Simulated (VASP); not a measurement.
OSZICAR of a VASP run on NSi₆₃:

File OSZICAR:
```
...
RMM:   8    -0.335243360795E+03    0.88752E+00   -0.25949E+00   327   0.254E+00    0.126E+00
RMM:   9    -0.335356982767E+03   -0.11362E+00   -0.11578E+00   336   0.135E+00    0.185E+00
RMM:  10    -0.335290417706E+03    0.66565E-01   -0.43952E-01   334   0.852E-01    0.549E-01
RMM:  11    -0.335293045980E+03   -0.26283E-02   -0.30983E-02   348   0.325E-01    0.504E-01
RMM:  12    -0.335289092294E+03    0.39537E-02   -0.71212E-03   329   0.162E-01    0.270E-01
RMM:  13    -0.335287865867E+03    0.12264E-02   -0.78574E-03   356   0.107E-01    0.100E-01
RMM:  14    -0.335287968374E+03   -0.10251E-03   -0.94419E-04   345   0.448E-02    0.872E-02
RMM:  15    -0.335287982108E+03   -0.13734E-04   -0.13909E-04   268   0.194E-02    0.553E-02
RMM:  16    -0.335288017633E+03   -0.35524E-04   -0.21896E-04   262   0.162E-02    0.467E-02
RMM:  17    -0.335288002727E+03    0.14906E-04   -0.25913E-05   220   0.796E-03    0.399E-02
RMM:  18    -0.335287973876E+03    0.28851E-04   -0.38335E-05   218   0.603E-03    0.201E-02
RMM:  19    -0.335287968276E+03    0.55995E-05   -0.16504E-05   172   0.399E-03
   1 F= -.33528797E+03 E0= -.33528797E+03  d E =-.335288E+03
       N       E                     dE             d eps       ncg     rms          rms(c)
DAV:   1    -0.335791740661E+03   -0.50377E+00   -0.82232E+00   340   0.538E+00    0.116E+00
RMM:   2    -0.335841698542E+03   -0.49958E-01   -0.64436E-01   328   0.152E+00    0.665E-01
RMM:   3    -0.335842153850E+03   -0.45531E-03   -0.88842E-02   332   0.642E-01    0.429E-01
RMM:   4    -0.335840709834E+03    0.14440E-02   -0.20263E-02   336   0.295E-01    0.210E-01
RMM:   5    -0.335840793959E+03   -0.84124E-04   -0.75498E-03   336   0.146E-01    0.109E-01
RMM:   6    -0.335840584649E+03    0.20931E-03   -0.16261E-03   345   0.768E-02    0.365E-02
RMM:   7    -0.335840631279E+03   -0.46631E-04   -0.68402E-04   331   0.395E-02    0.308E-02
RMM:   8    -0.335840609978E+03    0.21302E-04   -0.13640E-04   272   0.194E-02    0.862E-03
RMM:   9    -0.335840618437E+03   -0.84593E-05   -0.71395E-05   234   0.107E-02
   2 F= -.33584062E+03 E0= -.33584062E+03  d E =-.552650E+00
       N       E                     dE             d eps       ncg     rms          rms(c)
DAV:   1    -0.336023418414E+03   -0.18281E+00   -0.21515E+01   332   0.884E+00    0.204E+00
RMM:   2    -0.336176357310E+03   -0.15294E+00   -0.20421E+00   328   0.258E+00    0.113E+00
RMM:   3    -0.336182446623E+03   -0.60893E-02   -0.29730E-01   337   0.108E+00    0.849E-01
RMM:   4    -0.336174281176E+03    0.81654E-02   -0.95544E-02   330   0.537E-01    0.388E-01
RMM:   5    -0.336171608715E+03    0.26725E-02   -0.17052E-02   347   0.247E-01    0.223E-01
RMM:   6    -0.336173163901E+03   -0.15552E-02   -0.14119E-02   338   0.140E-01    0.215E-01
RMM:   7    -0.336172497552E+03    0.66635E-03   -0.17366E-02   351   0.125E-01    0.138E-01
RMM:   8    -0.336171929387E+03    0.56817E-03   -0.12167E-03   325   0.499E-02    0.606E-02
RMM:   9    -0.336171891800E+03    0.37587E-04   -0.53969E-04   297   0.268E-02    0.160E-02
RMM:  10    -0.336171896918E+03   -0.51177E-05   -0.90395E-05   237   0.116E-02
   3 F= -.33617190E+03 E0= -.33617190E+03  d E =-.883929E+00
       N       E                     dE             d eps       ncg     rms          rms(c)
DAV:   1    -0.336440972846E+03   -0.26908E+00   -0.89375E+00   344   0.562E+00    0.124E+00
RMM:   2    -0.336517582060E+03   -0.76609E-01   -0.97036E-01   327   0.180E+00    0.824E-01
RMM:   3    -0.336521707769E+03   -0.41257E-02   -0.15090E-01   343   0.745E-01    0.677E-01
RMM:   4    -0.336519166024E+03    0.25417E-02   -0.93803E-02   335   0.429E-01    0.408E-01
RMM:   5    -0.336514665140E+03    0.45009E-02   -0.10382E-02   338   0.184E-01    0.217E-01
RMM:   6    -0.336515560973E+03   -0.89583E-03   -0.25896E-02   353   0.154E-01    0.203E-01
RMM:   7    -0.336514280171E+03    0.12808E-02   -0.58627E-03   336   0.873E-02    0.281E-02
RMM:   8    -0.336514300197E+03   -0.20026E-04   -0.27566E-04   319   0.322E-02    0.115E-02
RMM:   9    -0.336514308195E+03   -0.79977E-05   -0.10618E-04   252   0.150E-02    0.964E-03
RMM:  10    -0.336514308132E+03    0.62308E-07   -0.99350E-06   202   0.650E-03
   4 F= -.33651431E+03 E0= -.33651431E+03  d E =-.342411E+00
       N       E                     dE             d eps       ncg     rms          rms(c)
DAV:   1    -0.336539404946E+03   -0.25097E-01   -0.25090E+00   360   0.301E+00    0.647E-01
RMM:   2    -0.336564371017E+03   -0.24966E-01   -0.30963E-01   326   0.991E-01    0.471E-01
RMM:   3    -0.336565611799E+03   -0.12408E-02   -0.47235E-02   341   0.410E-01    0.400E-01
RMM:   4    -0.336564771072E+03    0.84073E-03   -0.35004E-02   336   0.251E-01    0.249E-01
RMM:   5    -0.336563296067E+03    0.14750E-02   -0.28647E-03   336   0.100E-01    0.150E-01
RMM:   6    -0.336563245165E+03    0.50902E-04   -0.94306E-03   353   0.926E-02    0.981E-02
RMM:   7    -0.336562946160E+03    0.29901E-03   -0.85505E-04   317   0.418E-02    0.349E-02
RMM:   8    -0.336562932778E+03    0.13382E-04   -0.23133E-04   258   0.211E-02    0.724E-03
RMM:   9    -0.336562937435E+03   -0.46570E-05   -0.55094E-05   229   0.955E-03
   5 F= -.33656294E+03 E0= -.33656294E+03  d E =-.391041E+00
       N       E                     dE             d eps       ncg     rms          rms(c)
DAV:   1    -0.336656501704E+03   -0.93569E-01   -0.35971E+00   336   0.383E+00    0.864E-01
RMM:   2    -0.336673165287E+03   -0.16664E-01   -0.19121E-01   324   0.912E-01    0.312E-01
RMM:   3    -0.336674657677E+03   -0.14924E-02   -0.29091E-02   328   0.397E-01    0.153E-01
RMM:   4    -0.336674925233E+03   -0.26756E-03   -0.54325E-03   342   0.169E-01    0.107E-01
RMM:   5    -0.336674948394E+03   -0.23161E-04   -0.10539E-03   334   0.748E-02    0.198E-02
RMM:   6    -0.336674976669E+03   -0.28275E-04   -0.31047E-04   348   0.371E-02    0.146E-02
RMM:   7    -0.336674977613E+03   -0.94348E-06   -0.54054E-05   266   0.151E-02
   6 F= -.33667498E+03 E0= -.33667498E+03  d E =-.112040E+00
       N       E                     dE             d eps       ncg     rms          rms(c)
DAV:   1    -0.336681849900E+03   -0.68732E-02   -0.50489E-01   368   0.143E+00    0.321E-01
RMM:   2    -0.336684208577E+03   -0.23587E-02   -0.27226E-02   324   0.344E-01    0.118E-01
RMM:   3    -0.336684415437E+03   -0.20686E-03   -0.41086E-03   328   0.150E-01    0.554E-02
RMM:   4    -0.336684451375E+03   -0.35939E-04   -0.75338E-04   340   0.641E-02    0.352E-02
RMM:   5    -0.336684456848E+03   -0.54727E-05   -0.15197E-04   323   0.287E-02    0.735E-03
RMM:   6    -0.336684461119E+03   -0.42711E-05   -0.41603E-05   240   0.145E-02
   7 F= -.33668446E+03 E0= -.33668446E+03  d E =-.121524E+00
       N       E                     dE             d eps       ncg     rms          rms(c)
DAV:   1    -0.336694913096E+03   -0.10456E-01   -0.30114E-01   340   0.110E+00    0.282E-01
RMM:   2    -0.336696410453E+03   -0.14974E-02   -0.16740E-02   324   0.287E-01    0.103E-01
RMM:   3    -0.336696583448E+03   -0.17300E-03   -0.27354E-03   328   0.129E-01    0.481E-02
RMM:   4    -0.336696604564E+03   -0.21116E-04   -0.47619E-04   341   0.564E-02    0.252E-02
RMM:   5    -0.336696609742E+03   -0.51777E-05   -0.89803E-05   319   0.238E-02
   8 F= -.33669661E+03 E0= -.33669661E+03  d E =-.121486E-01
       N       E                     dE             d eps       ncg     rms          rms(c)
DAV:   1    -0.336697734208E+03   -0.11296E-02   -0.74735E-02   376   0.545E-01    0.140E-01
RMM:   2    -0.336698112417E+03   -0.37821E-03   -0.41986E-03   324   0.144E-01    0.514E-02
RMM:   3    -0.336698158778E+03   -0.46361E-04   -0.69928E-04   328   0.651E-02    0.245E-02
RMM:   4    -0.336698164838E+03   -0.60593E-05   -0.12343E-04   336   0.286E-02    0.129E-02
RMM:   5    -0.336698166120E+03   -0.12821E-05   -0.22233E-05   203   0.122E-02
   9 F= -.33669817E+03 E0= -.33669817E+03  d E =-.137050E-01
       N       E                     dE             d eps       ncg     rms          rms(c)
DAV:   1    -0.336700535978E+03   -0.23711E-02   -0.95314E-02   348   0.619E-01    0.141E-01
RMM:   2    -0.336701063600E+03   -0.52762E-03   -0.62652E-03   324   0.169E-01    0.616E-02
RMM:   3    -0.336701109410E+03   -0.45810E-04   -0.99195E-04   331   0.732E-02    0.345E-02
RMM:   4    -0.336701106900E+03    0.25097E-05   -0.17282E-04   333   0.324E-02    0.168E-02
RMM:   5    -0.336701107663E+03   -0.76358E-06   -0.41050E-05   243   0.145E-02
  10 F= -.33670111E+03 E0= -.33670111E+03  d E =-.294154E-02
       N       E                     dE             d eps       ncg     rms          rms(c)
DAV:   1    -0.336701297073E+03   -0.19017E-03   -0.26471E-02   368   0.326E-01    0.740E-02
RMM:   2    -0.336701444502E+03   -0.14743E-03   -0.17219E-03   324   0.889E-02    0.325E-02
RMM:   3    -0.336701458657E+03   -0.14154E-04   -0.28192E-04   332   0.391E-02    0.183E-02
RMM:   4    -0.336701458253E+03    0.40386E-06   -0.47690E-05   258   0.173E-02
  11 F= -.33670146E+03 E0= -.33670146E+03  d E =-.329213E-02
       N       E                     dE             d eps       ncg     rms          rms(c)
DAV:   1    -0.336702184366E+03   -0.72571E-03   -0.53449E-02   348   0.467E-01    0.965E-02
RMM:   2    -0.336702525986E+03   -0.34162E-03   -0.38939E-03   324   0.125E-01    0.482E-02
RMM:   3    -0.336702549889E+03   -0.23903E-04   -0.57895E-04   333   0.534E-02    0.304E-02
RMM:   4    -0.336702543987E+03    0.59020E-05   -0.11527E-04   317   0.242E-02    0.142E-02
RMM:   5    -0.336702543290E+03    0.69697E-06   -0.23459E-05   214   0.107E-02
  12 F= -.33670254E+03 E0= -.33670254E+03  d E =-.108504E-02
```

### Question
Which electronic solver shows in the log?

### Answer
Both blocked Davidson (DAV) and RMM-DIIS (RMM) show: each ionic step after the first opens with one Davidson step and goes on with RMM-DIIS. This is the pattern of ALGO = Fast, which the INCAR had.

### Question
Can the final energy be trusted as converged?

### Answer
The run converged. It stopped with EDIFF = 1E-5, NELM = 100, NSW = 60 and EDIFFG = -0.03 after 12 ionic steps (PBE GGA, plane waves, VASP's PBE PAW potentials (set 64)).  The cell is charged, with a uniform compensating background. The supercell is sampled at Γ alone, which is coarse: total energies, pressure and levels can be off, energies of defects by several tenths of an eV.

The cell is a supercell with a defect, built from Si (diamond): N_Si, charge -1. The run is not spin-polarised, so no state with unpaired spins was tried.
